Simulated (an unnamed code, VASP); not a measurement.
# PbO: VASP beside the unnamed code, part 2 of 2

One calculation is typed for both programs; each brings its own data sets and cutoff. How far apart do they land? The cell is generated by rule, not measured, and may not be a known phase. The cell is taken from a series of runs on this material, whose earlier steps may have relaxed or scaled it; both programs get it as it stands.

VASP 6.6.1 and the unnamed code.

So far: Set-up; the unnamed code: zone-centre phonons, LDA; VASP: zone-centre phonons, LDA.

**3. VASP: zone-centre phonons, LDA (continued)**

Level of this step: LDA; plane waves and PAW (Pb_d, O); invented cell (VASP).

Numbers of over 12 decimals in the logs are rounded to 6 here.

OUTCAR, selected parts (step 3):

```text
ion  position               nearest neighbor table
   1  0.250  0.000  0.273-   3 2.46   3 2.46   4 2.64   4 2.64   4 2.64   4 2.64   2 3.11   2 3.11
                             2 3.46   2 3.46
   2  0.750  0.000  0.727-   4 2.46   4 2.46   3 2.64   3 2.64   3 2.64   3 2.64   1 3.11   1 3.11
                             1 3.46   1 3.46
   3  0.250  0.500  0.658-   1 2.46   1 2.46   2 2.64   2 2.64   2 2.64   2 2.64
   4  0.750  0.500  0.342-   2 2.46   2 2.46   1 2.64   1 2.64   1 2.64   1 2.64

  LATTYP: Found a simple orthorhombic cell.
 ALAT       =     3.0571697642
 B/A-ratio  =     1.3920247520
 C/A-ratio  =     1.6344237415

 Subroutine GETGRP returns: Found  8 space group operations
 (whereof  4 operations were pure point group operations)

The static configuration has the point symmetry C_2h.
 The point group associated with its full space group is D_2h.

 Found    240 irreducible k-points:

   k-points           NKPTS =    240   k-points in BZ     NKDIM =    240   number of bands    NBANDS=     26

   dimension x,y,z NGX =    36 NGY =   24 NGZ =   40
   dimension x,y,z NGXF=    72 NGYF=   48 NGZF=   80

   ENCUT  =  600.0 eV  44.10 Ry    6.64 a.u.   8.50  6.11  9.98*2*pi/ulx,y,z

   NELECT =      40.0000    total number of electrons

 k-points in reciprocal lattice and weights: Automatic mesh
   0.00000000  0.00000000  0.00000000       0.001
   0.10000000  0.00000000  0.00000000       0.002
   0.20000000  0.00000000  0.00000000       0.002
   0.30000000  0.00000000  0.00000000       0.002
   0.40000000  0.00000000  0.00000000       0.002
   0.50000000  0.00000000  0.00000000       0.001
   0.00000000  0.07142857  0.00000000       0.002
   0.10000000  0.07142857  0.00000000       0.004
   0.20000000  0.07142857  0.00000000       0.004
[...]
0.40000000  0.50000000  0.50000000       0.002
   0.50000000  0.50000000  0.50000000       0.001

 average (electrostatic) potential at core
       1 -89.7863       2 -89.7863       3 -68.2568       4 -68.2568

  Total        0.0617501      0.0389614      0.1236418      0.0000000      0.0000000      0.0000000
  in kB        1.5218720      0.9602282      3.0472332      0.0000000      0.0000000      0.0000000
  external PRESSURE =       1.8431112 kB  Pullay stress =       0.0000000 kB

  energy-cutoff  :      600.00
  volume of cell :       65.01
      direct lattice vectors                 reciprocal lattice vectors
     4.255655983  0.000000000  0.000000000     0.234981400  0.000000000  0.000000000
     0.000000000  3.057169764  0.000000000     0.000000000  0.327099925  0.000000000
     0.000000000  0.000000000  4.996710844     0.000000000  0.000000000  0.200131653

 POSITION                                       TOTAL-FORCE (eV/Angst)
 -----------------------------------------------------------------------------------
      1.06391      0.00000      1.36307        -0.000000     -0.000000     -0.063000
      3.19174      0.00000      3.63364         0.000000      0.000000      0.063000
      1.06391      1.52858      3.28778        -0.000000      0.000000      0.008745
      3.19174      1.52858      1.70893         0.000000      0.000000     -0.008745
 -----------------------------------------------------------------------------------
    total drift:                                0.000000     -0.000000     -0.000000

 Eigenvectors and eigenvalues of the dynamical matrix
 ----------------------------------------------------

   1 f  =   10.112604 THz    63.539368 2PiTHz  337.320175 cm-1    41.822353 meV
             X         Y         Z           dx          dy          dz
      1.063914  0.000000  1.363067    -0.060117   -0.000000   -0.000000
      3.191742  0.000000  3.633644     0.060117    0.000000    0.000000
      1.063914  1.528585  3.287781     0.704547   -0.000000   -0.000000
      3.191742  1.528585  1.708930    -0.704547    0.000000   -0.000000

   2 f  =    8.639296 THz    54.282300 2PiTHz  288.175909 cm-1    35.729243 meV
             X         Y         Z           dx          dy          dz
      1.063914  0.000000  1.363067    -0.000000   -0.000000    0.017361
      3.191742  0.000000  3.633644     0.000000   -0.000000   -0.017361
      1.063914  1.528585  3.287781     0.000000   -0.000000   -0.706894
      3.191742  1.528585  1.708930    -0.000000   -0.000000    0.706894

   3 f  =    7.601810 THz    47.763580 2PiTHz  253.569080 cm-1    31.438545 meV
             X         Y         Z           dx          dy          dz
      1.063914  0.000000  1.363067    -0.000000   -0.000000    0.189381
      3.191742  0.000000  3.633644     0.000000   -0.000000    0.189381
      1.063914  1.528585  3.287781     0.000000   -0.000000   -0.681274
      3.191742  1.528585  1.708930    -0.000000   -0.000000   -0.681274

   4 f  =    3.882412 THz    24.393913 2PiTHz  129.503320 cm-1    16.056358 meV
             X         Y         Z           dx          dy          dz
      1.063914  0.000000  1.363067     0.000000   -0.000000   -0.706894
      3.191742  0.000000  3.633644    -0.000000   -0.000000    0.706894
      1.063914  1.528585  3.287781     0.000000   -0.000000   -0.017361
      3.191742  1.528585  1.708930     0.000000   -0.000000    0.017361

   5 f  =    2.543082 THz    15.978654 2PiTHz   84.828078 cm-1    10.517337 meV
             X         Y         Z           dx          dy          dz
      1.063914  0.000000  1.363067    -0.704547   -0.000000   -0.000000
      3.191742  0.000000  3.633644     0.704547   -0.000000   -0.000000
      1.063914  1.528585  3.287781    -0.060117    0.000000   -0.000000
      3.191742  1.528585  1.708930     0.060117   -0.000000   -0.000000

   6 f  =    0.006289 THz     0.039516 2PiTHz    0.209782 cm-1     0.026010 meV
             X         Y         Z           dx          dy          dz
      1.063914  0.000000  1.363067    -0.000000    0.681572    0.000000
      3.191742  0.000000  3.633644    -0.000000    0.681572    0.000000
      1.063914  1.528585  3.287781    -0.000000    0.188309    0.000000
      3.191742  1.528585  1.708930    -0.000000    0.188309    0.000000

   7 f  =    0.000019 THz     0.000122 2PiTHz    0.000647 cm-1     0.000080 meV
             X         Y         Z           dx          dy          dz
      1.063914  0.000000  1.363067    -0.681290   -0.000000   -0.000000
      3.191742  0.000000  3.633644    -0.681290   -0.000000   -0.000000
      1.063914  1.528585  3.287781    -0.189323   -0.000000   -0.000000
      3.191742  1.528585  1.708930    -0.189323   -0.000000   -0.000000

   8 f/i=    0.000672 THz     0.004219 2PiTHz    0.022400 cm-1     0.002777 meV
             X         Y         Z           dx          dy          dz
      1.063914  0.000000  1.363067    -0.000000   -0.000000    0.681274
      3.191742  0.000000  3.633644    -0.000000   -0.000000    0.681274
      1.063914  1.528585  3.287781    -0.000000   -0.000000    0.189381
      3.191742  1.528585  1.708930    -0.000000   -0.000000    0.189381

   9 f/i=    1.296369 THz     8.145327 2PiTHz   43.242216 cm-1     5.361349 meV
             X         Y         Z           dx          dy          dz
      1.063914  0.000000  1.363067    -0.000000   -0.680020    0.000000
      3.191742  0.000000  3.633644    -0.000000    0.680020   -0.000000
      1.063914  1.528585  3.287781    -0.000000    0.193836    0.000000
      3.191742  1.528585  1.708930    -0.000000   -0.193836    0.000000

  10 f/i=    4.236425 THz    26.618245 2PiTHz  141.311937 cm-1    17.520439 meV
             X         Y         Z           dx          dy          dz
      1.063914  0.000000  1.363067     0.000000   -0.188309   -0.000000
      3.191742  0.000000  3.633644     0.000000   -0.188309    0.000000
      1.063914  1.528585  3.287781    -0.000000    0.681572    0.000000
      3.191742  1.528585  1.708930    -0.000000    0.681572   -0.000000

  11 f/i=    4.422694 THz    27.788605 2PiTHz  147.525187 cm-1    18.290784 meV
             X         Y         Z           dx          dy          dz
      1.063914  0.000000  1.363067    -0.000000    0.193836    0.000000
      3.191742  0.000000  3.633644    -0.000000   -0.193836   -0.000000
      1.063914  1.528585  3.287781     0.000000    0.680020   -0.000000
      3.191742  1.528585  1.708930     0.000000   -0.680020    0.000000

  12 f/i=    4.828195 THz    30.336441 2PiTHz  161.051233 cm-1    19.967799 meV
             X         Y         Z           dx          dy          dz
      1.063914  0.000000  1.363067    -0.189323   -0.000000   -0.000000
      3.191742  0.000000  3.633644    -0.189323    0.000000   -0.000000
      1.063914  1.528585  3.287781     0.681290   -0.000000    0.000000
      3.191742  1.528585  1.708930     0.681290    0.000000   -0.000000

 ELASTIC MODULI CONTR FROM IONIC RELAXATION (kBar)
 Direction    XX          YY          ZZ          XY          YZ          ZX
 --------------------------------------------------------------------------------
 XX        -869.8708    -63.8645   -890.8632      0.0000      0.0000     -0.0000
 YY         -63.8645    -91.0246    -44.5121      0.0000      0.0000      0.0000
 ZZ        -890.8632    -44.5121   -917.4184      0.0000      0.0000     -0.0000
 XY           0.0000      0.0000      0.0000      0.0000      0.0000      0.0000
 YZ           0.0000      0.0000      0.0000      0.0000     -0.0000      0.0000
 ZX          -0.0000      0.0000     -0.0000      0.0000      0.0000   -462.2377
 --------------------------------------------------------------------------------
```

Energies printed during the response cycles are not total energies of the cell.

**4. Side by side**

Known differences besides the PAW data sets themselves: the two LDA forms differ slightly; fixed occupations in the unnamed code, narrow Gaussian smearing in VASP; the cutoff is 420 eV in the unnamed code and 600 eV in VASP; the unnamed code makes its cores anew for this functional, VASP keeps those of its LDA data sets. Total energies have different zeros and are not compared.

The two programs side by side:

```tsv
quantity	unnamed code	VASP	difference
mode 1 (cm⁻¹)	-166.8	-161.1	+3.59 %
mode 2 (cm⁻¹)	-153.6	-147.5	+4.11 %
mode 3 (cm⁻¹)	-147.9	-141.3	+4.65 %
mode 4 (cm⁻¹)	-46.1	-43.2	-2.9
mode 8 (cm⁻¹)	82.5	84.8	-2.77 %
mode 9 (cm⁻¹)	128.4	129.5	-0.84 %
mode 10 (cm⁻¹)	252.0	253.6	-0.61 %
mode 11 (cm⁻¹)	286.1	288.2	-0.71 %
mode 12 (cm⁻¹)	335.8	337.3	-0.45 %
```

**5. What came out**

| Property | Result |
| --- | --- |
| difference in mode 4 (zone-centre phonons, LDA) | -2.9 cm⁻¹ |
| difference in mode 3 (zone-centre phonons, LDA) | +4.6 % |

The difference in mode 4 is -2.9 cm⁻¹ (zone-centre phonons, LDA). Among the rows given in per cent, the largest difference of the zone-centre phonons, LDA pair is in mode 3, +4.6 %. Differences of this kind measure data sets and numerical settings, not the functional's error against experiment.

[Lines on the potential files, build, host, timing and source positions are cut from VASP's logs without a mark.]

[Logs are printed without paths, hosts, clocks, repeated set-up lines and the standing remarks that a program may print on its own settings, such as how far it seeks lower states.]

[Hosts, paths, dates, database ids (printed as entryN), source tags and the programs' standing remarks are cut or masked in the printed files.]
